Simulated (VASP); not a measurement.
# SbAs (zincblende type) (F-43m) in VASP: further runs

Aim: see how the results for SbAs (zincblende type) move with the level of theory and the settings. Levels: LDA, PBEsol, r2SCAN, PBE. Tasks: electric field gradients.

Everything below comes from runs of VASP 6.6.1. Logs are shortened: lines on timing, memory, paths and dates and some standing lists are left out, and cuts for length are marked.

## (1) The cell of the first run

Symmetry: F-43m, No. 216, cubic system. The conventional cell has a = 6.550 Å, b = 6.550 Å, c = 6.550 Å, α = 90.00°, β = 90.00°, γ = 90.00°. Within 3.7 Å of As (site symmetry -43m) lie 4 Sb at 2.84 Å. Within 3.7 Å of Sb (site symmetry -43m) lie 4 As at 2.84 Å.

## (2) Electric field gradients, LDA

INCAR reads:

```
  ALGO = Normal
  EDIFF = 1E-8
  ENCUT = 400
  GGA = CA
  GGA_COMPAT = F
  ISIF = 2
  ISMEAR = -1
  LASPH = T
  LCHARG = F
  LEFG = T
  LREAL = F
  LWAVE = F
  NBANDS = 12
  NELM = 120
  PREC = Accurate
  SIGMA = 0.05
```

KPOINTS reads:

```
k-points
0
Gamma
  9 9 9
```

POSCAR reads:

```
SbAs
1.0
    0.0000000000      3.2749750562      3.2749750562
    3.2749750562      0.0000000000      3.2749750562
    3.2749750562      3.2749750562      0.0000000000
As Sb
1 1
Direct
    0.0000000000      0.0000000000      0.0000000000
    0.2500000000      0.2500000000      0.2500000000
```

Potentials or basis: VASP PAW LDA potentials, release 64 (As, Sb).

Launch:

```
cat potpaw_LDA.64/As/POTCAR potpaw_LDA.64/Sb/POTCAR > POTCAR
mpirun -np 1 vasp_std > vasp.out
```

OUTCAR:

```text
EDIFF = 1E-8
   ENCUT = 400
   GGA = CA
   ISIF = 2
   ISMEAR = -1
   LASPH = T
   LREAL = F
   NELM = 120
   PREC = Accurate

 ion  position               nearest neighbor table
   1  0.000  0.000  0.000-   2 2.84   2 2.84   2 2.84   2 2.84
   2  0.250  0.250  0.250-   1 2.84   1 2.84   1 2.84   1 2.84

  LATTYP: Found a face centered cubic cell.
 ALAT       =     6.5499501124

  Lattice vectors:

 A1 = (   0.0000000000,   3.2749750562,   3.2749750562)
 A2 = (   3.2749750562,   0.0000000000,   3.2749750562)
 A3 = (   3.2749750562,   3.2749750562,   0.0000000000)

Analysis of symmetry for initial positions (statically):
=====================================================================
 Subroutine PRICEL returns:
 Original cell was already a primitive cell.

 Routine SETGRP: Setting up the symmetry group for a
 face centered cubic supercell.

 Subroutine GETGRP returns: Found 24 space group operations
 (whereof 24 operations were pure point group operations)
 out of a pool of 48 trial point group operations.

The static configuration has the point symmetry T_d .

Analysis of symmetry for dynamics (positions and initial velocities):
=====================================================================
 Subroutine PRICEL returns:
 Original cell was already a primitive cell.

 Routine SETGRP: Setting up the symmetry group for a
 face centered cubic supercell.

 Subroutine GETGRP returns: Found 24 space group operations
 (whereof 24 operations were pure point group operations)
 out of a pool of 48 trial point group operations.

The dynamic configuration has the point symmetry T_d .

 Subroutine INISYM returns: Found 24 space group operations
 (whereof 24 operations are pure point group operations),
 and found     1 'primitive' translations

----------------------------------------------------------------------------------------

                                     Primitive cell

  volume of cell :      70.2512

  direct lattice vectors                    reciprocal lattice vectors
     0.000000000  3.274975056  3.274975056    -0.152672919  0.152672919  0.152672919
     3.274975056  0.000000000  3.274975056     0.152672919 -0.152672919  0.152672919
     3.274975056  3.274975056  0.000000000     0.152672919  0.152672919 -0.152672919

  length of vectors
     4.631514141  4.631514141  4.631514141     0.264437252  0.264437252  0.264437252

  position of ions in fractional coordinates (direct lattice)
     0.000000000  0.000000000  0.000000000
     0.250000000  0.250000000  0.250000000

  ion indices of the primitive-cell ions
   primitive index   ion index
                 1           1
                 2           2

----------------------------------------------------------------------------------------

 KPOINTS: k-points

Automatic generation of k-mesh.
 Grid dimensions read from file:
 generate k-points for:    9    9    9

 Generating k-lattice:

  Cartesian coordinates                     Fractional coordinates (reciprocal lattice)
    -0.016963658  0.016963658  0.016963658     0.111111111  0.000000000  0.000000000
     0.016963658 -0.016963658  0.016963658     0.000000000  0.111111111  0.000000000
     0.016963658  0.016963658 -0.016963658     0.000000000  0.000000000  0.111111111

  Length of vectors
     0.029381917  0.029381917  0.029381917

  Shift w.r.t. Gamma in fractional coordinates (k-lattice)
     0.000000000  0.000000000  0.000000000

 Subroutine IBZKPT returns following result:
 ===========================================

 Found     35 irreducible k-points:

 Following reciprocal coordinates:
            Coordinates               Weight
  0.000000  0.000000  0.000000      1.000000
  0.111111  0.000000  0.000000      8.000000
  0.222222  0.000000  0.000000      8.000000
  0.333333  0.000000  0.000000      8.000000
  0.444444  0.000000  0.000000      8.000000
  0.111111  0.111111  0.000000      6.000000
[... 16 lines left out ...]
 -0.333333  0.333333  0.000000     12.000000
  0.444444  0.444444  0.000000      6.000000
 [... further k-points ...]
   k-points           NKPTS =     35   k-points in BZ     NKDIM =     35   number of bands    NBANDS=     12
   number of dos      NEDOS =    301   number of ions     NIONS =      2
   total plane-waves  NPLWV =  27000
   dimension x,y,z NGX =    30 NGY =   30 NGZ =   30
   dimension x,y,z NGXF=    60 NGYF=   60 NGZF=   60
   ions per type =               1   1
   NGX,Y,Z   is equivalent  to a cutoff of  10.77, 10.77, 10.77 a.u.
   NGXF,Y,Z  is equivalent  to a cutoff of  21.54, 21.54, 21.54 a.u.
 SYSTEM =  unknown system
   PREC   = accura    normal or accurate (medium, high low for compatibility)
   ISTART =      0    job   : 0-new  1-cont  2-samecut
   ICHARG =      2    charge: 1-file 2-atom 10-const
   ISPIN  =      1    spin polarized calculation?
   LNONCOLLINEAR =      F non collinear calculations
   LSORBIT =      F    spin-orbit coupling
   LASPH  =      T    aspherical Exc in radial PAW
   ENCUT  =  400.0 eV  29.40 Ry    5.42 a.u.   7.55  7.55  7.55*2*pi/ulx,y,z
   NELM   =    120;   NELMIN=  2; NELMDL= -5     # of ELM steps
   EDIFF  = 0.1E-07   stopping-criterion for ELM
   LREAL  =      F    real-space projection
   EDIFFG = 0.1E-06   stopping-criterion for IOM
   NSW    =      0    number of steps for IOM
   IBRION =     -1    ionic relax: 0-MD 1-quasi-New 2-CG
   NFREE  =      0    steps in history (QN), initial steepest desc. (CG)
   ISIF   =      2    stress and relaxation
   ISYM   =      2    0-nonsym 1-usesym 2-fastsym
   POTIM  = 0.5000    time-step for ionic-motion
   TEBEG  =    0.0;   TEEND  =   0.0 temperature during run
   PSTRESS=    0.0 pullay stress
   NELECT =      10.0000    total number of electrons
   NUPDOWN=      -1.0000    fix difference up-down
   EMIN   =  10.00;   EMAX   =-10.00  energy-range for DOS
   EFERMI =   0.00;   METHOD = LEGACY
   ISMEAR =    -1;   SIGMA  =   0.05  broadening in eV -4-tet -1-fermi 0-gaus
   EFERMI_NEDOS =   21; number of points for ismear=-14 and -15
   IALGO  =     38    algorithm
   IMIX   =      4    mixing-type and parameters
     AMIX     =   0.40;   BMIX     =  1.00
     AMIX_MAG =   1.60;   BMIX_MAG =  1.00
  volume/ion in A,a.u.               =      35.13       237.04
  Fermi-wavevector in a.u.,A,eV,Ry     =   0.854785  1.615309  9.941195  0.730657
  Thomas-Fermi vector in A             =   1.971434
   LORBIT       =      0    0 simple, 1 ext, 2 COOP (PROOUT), +10 PAW based schemes
   GGA     = CA    functional components
   LHFCALC =     F    Hartree Fock is set to
   AEXX    =    0.0000 exact exchange contribution
   IVDW    =     0    specifies the selected vdW correction
   LEPSILON=     F    determine dielectric tensor
   LRPA    =     F    only Hartree local field effects (RPA)
 non-spin polarized calculation
  energy-cutoff  :      400.00
  volume of cell :       70.25
 maximum number of plane-waves:      1299
 NGX is ok and might be reduce to    30
   NGX = 15   NGY = 15   NGZ = 15

 number of electron      10.0000002 magnetization

 Free energy of the ion-electron system (eV)
  ---------------------------------------------------
  ext. energy  EPLUGINS =         0.00000000
  ---------------------------------------------------
  free energy    TOTEN  =        -9.37347358 eV

  energy without entropy =       -9.35868671  energy(sigma->0) =       -9.36608014

 E-fermi :   3.3545     XC(G=0):  -8.4833

 val. band max:        3.3493569028   @ k =  -0.4444   0.4444   0.0000
 cond. band min:       3.3806913309   @ k =   0.4444   0.3333   0.0000
 fundamental gap:      0.0313344281
 Fermi energy:         3.3544543954

 k-point     1 :       0.0000    0.0000    0.0000
  band No.  band energies     occupation
      1      -9.1180      2.00000
      2      -2.3561      2.00000
      3       1.5538      2.00000
      4       1.5538      2.00000
      5       1.5538      2.00000
      6       4.0879      0.00000
      7       4.0879      0.00000
      8       4.0879      0.00000
      9       7.6851      0.00000
     10      10.5038      0.00000
     11      10.5038      0.00000
     12      11.7691      0.00000

 k-point     2 :       0.1111    0.0000    0.0000
  band No.  band energies     occupation
      1      -9.0279      2.00000
      2      -2.7242      2.00000
      3       1.4160      2.00000
      4       1.4160      2.00000
      5       1.5533      2.00000
      6       4.2869      0.00000
      7       4.2886      0.00000
      8       4.2886      0.00000
      9       8.1721      0.00000
     10      10.0746      0.00000
     11      10.0746      0.00000
     12      11.3821      0.00000

 k-point     3 :       0.2222    0.0000    0.0000
  band No.  band energies     occupation
      1      -8.7708      2.00000
      2      -3.5567      2.00000
      3       1.1356      2.00000
      4       1.1356      2.00000
      5       1.3906      2.00000
      6       4.6984      0.00000
      7       4.6984      0.00000
      8       5.0474      0.00000
      9       9.0526      0.00000
     10       9.7701      0.00000
     11       9.7701      0.00000
     12      11.1432      0.00000
[... 286 lines left out ...]
 k-point    23 :      -0.3333    0.3333    0.0000
  band No.  band energies     occupation
      1      -7.5588      2.00000
      2      -5.6894      2.00000
      3      -0.8624      2.00000
      4       0.2395      2.00000
      5       2.8553      1.99991
      6       5.3212      0.00000
      7       6.3614      0.00000
      8       6.4960      0.00000
      9       8.3926      0.00000
     10      10.1433      0.00000
     11      11.6590      0.00000
     12      13.5025      0.00000

 k-point    24 :       0.4444    0.4444    0.0000
  band No.  band energies     occupation
      1      -7.4633      2.00000
      2      -5.8244      2.00000
      3      -0.1726      2.00000
      4      -0.1726      2.00000
      5       2.7562      1.99999
      6       3.0107      1.99794
      7       7.7756      0.00000
      8       7.7756      0.00000
      9       9.2174      0.00000
     10      10.7747      0.00000
     11      12.7378      0.00000
     12      12.7378      0.00000

 [... further k-points ...]

------------------------ aborting loop because EDIFF is reached ----------------------------------------

  FORCE on cell =-STRESS in cart. coord.  units (eV):
  Direction    XX          YY          ZZ          XY          YZ          ZX
  --------------------------------------------------------------------------------------
  -------------------------------------------------------------------------------------
  Total       -1.2116488     -1.2116488     -1.2116488      0.0000000      0.0000000     -0.0000000
  in kB      -27.6333392    -27.6333392    -27.6333392      0.0000000      0.0000000     -0.0000000
  external PRESSURE =     -27.6333392 kB  Pullay stress =       0.0000000 kB

 VOLUME and BASIS-vectors are now :
 -----------------------------------------------------------------------------
  energy-cutoff  :      400.00
  volume of cell :       70.25
      direct lattice vectors                 reciprocal lattice vectors
     0.000000000  3.274975056  3.274975056    -0.152672919  0.152672919  0.152672919
     3.274975056  0.000000000  3.274975056     0.152672919 -0.152672919  0.152672919
     3.274975056  3.274975056  0.000000000     0.152672919  0.152672919 -0.152672919

 POSITION                                       TOTAL-FORCE (eV/Angst)
 -----------------------------------------------------------------------------------
      0.00000      0.00000      0.00000        -0.000000     -0.000000     -0.000000
      1.63749      1.63749      1.63749         0.000000      0.000000      0.000000
 -----------------------------------------------------------------------------------
    total drift:                               -0.000000     -0.000000     -0.000000

  FREE ENERGIE OF THE ION-ELECTRON SYSTEM (eV)
  ---------------------------------------------------
  free  energy   TOTEN  =        -9.3734735768 eV

  energy  without entropy=       -9.3586867079  energy(sigma->0) =       -9.36608014

 Electric field gradients (V/A^2)
---------------------------------------------------------------------
 ion       V_xx      V_yy      V_zz      V_xy      V_xz      V_yz
---------------------------------------------------------------------
   1      -0.000    -0.000    -0.000     0.000     0.000     0.000
   2      -0.000     0.000     0.000     0.000     0.000     0.000
---------------------------------------------------------------------

 Electric field gradients after diagonalization (V/A^2)
 (convention: |V_zz| > |V_xx| > |V_yy|)
----------------------------------------------------------------------
 ion       V_xx      V_yy      V_zz     asymmetry (V_yy - V_xx)/ V_zz
----------------------------------------------------------------------
   1      -0.000    -0.000     0.001       0.000
   2      -0.000    -0.000     0.000       0.000
----------------------------------------------------------------------

           NMR quadrupolar parameters

 Cq : quadrupolar parameter    Cq=e*Q*V_zz/h
 eta: asymmetry parameters     (V_yy - V_xx)/ V_zz
 Q  : nuclear electric quadrupole moment in mb (millibarn)
----------------------------------------------------------------------
 ion       Cq(MHz)       eta       Q (mb)
----------------------------------------------------------------------
   1       0.000       0.000       1.000
   2       0.000       0.000       1.000
----------------------------------------------------------------------
```

Run time: 33 s. Hardware: 1 thread of Intel Xeon 8259CL, shared host; peak memory 0.16 GiB.

Results:

| Quantity | Value |
| --- | --- |
| Free energy | -9.3735 eV |
| Pressure | -2.8 GPa |
| Band gap on the k mesh | zero (bands 5 and 6 overlap by 0.87 eV) |
| Largest electric field gradient by atom | under 0.05 V/Å² on every atom |

Caveat: spin-orbit coupling is left out, which moves the levels of the heavy elements.

[end of part 1 of 3]

The gap in the log of VASP goes by the Fermi energy; the results here count the filled bands.